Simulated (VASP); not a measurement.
```
CELL_PARAMETERS angstrom
      2.08064    -3.60377     0.00000
      2.08064     3.60377     0.00000
      0.00000     0.00000     6.75995
ATOMIC_POSITIONS crystal
  Cd 0.66667 0.33333 0.50002
  Cd 0.33333 0.66667 0.00002
  S  0.66667 0.33333 0.87698
  S  0.33333 0.66667 0.37698
```

Computed with r2SCAN meta-GGA, VASP's PBE PAW potentials (set 64) (plane waves; VASP). Settings: 480 eV cut-off, 12×12×6 Γ-centred mesh, Gaussian smearing of 0.050 eV, potentials Cd S.

Each row applies one change to this cell, which was relaxed at other settings and keeps the small stress of the first row; at a fixed cut-off the stress holds a Pulay part, so it need not integrate to ΔE exactly. Stress is in GPa, positive when the cell is compressed; gaps are those on the k-mesh, and 0.00 means metallic.

```json
[
 {"change": "none", "ΔE (meV/atom)": "0.0", "σxx": "0.40", "σyy": "0.40", "σzz": "0.43", "largest shear component, with its sign (GPa)": "0.00", "gap (eV)": "1.63"},
 {"change": "biaxial strain of +0.5 % in the xy plane with the ions relaxed", "ΔE (meV/atom)": "-0.2", "σxx": "-0.28", "σyy": "-0.28", "σzz": "-0.02", "largest shear component, with its sign (GPa)": "0.00", "gap (eV)": "1.62"},
 {"change": "biaxial strain of -0.5 % in the xy plane with the ions relaxed", "ΔE (meV/atom)": "1.3", "σxx": "1.13", "σyy": "1.13", "σzz": "0.89", "largest shear component, with its sign (GPa)": "0.00", "gap (eV)": "1.65"},
 {"change": "biaxial strain of +1.0 % in the xy plane with the ions relaxed", "ΔE (meV/atom)": "0.7", "σxx": "-0.93", "σyy": "-0.93", "σzz": "-0.47", "largest shear component, with its sign (GPa)": "0.00", "gap (eV)": "1.60"},
 {"change": "biaxial strain of -1.0 % in the xy plane with the ions relaxed", "ΔE (meV/atom)": "3.7", "σxx": "1.87", "σyy": "1.87", "σzz": "1.41", "largest shear component, with its sign (GPa)": "0.00", "gap (eV)": "1.66"},
 {"change": "biaxial strain of +1.5 % in the xy plane with the ions relaxed", "ΔE (meV/atom)": "2.6", "σxx": "-1.57", "σyy": "-1.57", "σzz": "-0.84", "largest shear component, with its sign (GPa)": "0.00", "gap (eV)": "1.57"},
 {"change": "biaxial strain of -1.5 % in the xy plane with the ions relaxed", "ΔE (meV/atom)": "7.3", "σxx": "2.64", "σyy": "2.64", "σzz": "1.95", "largest shear component, with its sign (GPa)": "0.00", "gap (eV)": "1.68"},
 {"change": "biaxial strain of +2.0 % in the xy plane with the ions relaxed", "ΔE (meV/atom)": "5.6", "σxx": "-2.18", "σyy": "-2.18", "σzz": "-1.21", "largest shear component, with its sign (GPa)": "0.00", "gap (eV)": "1.54"},
 {"change": "biaxial strain of -2.0 % in the xy plane with the ions relaxed", "ΔE (meV/atom)": "12.0", "σxx": "3.42", "σyy": "3.42", "σzz": "2.57", "largest shear component, with its sign (GPa)": "0.00", "gap (eV)": "1.69"},
 {"change": "biaxial strain of +2.5 % in the xy plane with the ions relaxed", "ΔE (meV/atom)": "9.5", "σxx": "-2.76", "σyy": "-2.76", "σzz": "-1.56", "largest shear component, with its sign (GPa)": "0.00", "gap (eV)": "1.50"},
 {"change": "biaxial strain of -2.5 % in the xy plane with the ions relaxed", "ΔE (meV/atom)": "18.0", "σxx": "4.25", "σyy": "4.25", "σzz": "3.20", "largest shear component, with its sign (GPa)": "0.00", "gap (eV)": "1.70"}
]
```

Failed runs are left out, and for metals the shear rows, which the mesh's noise covers.

The compound is CdS in the wurtzite structure.
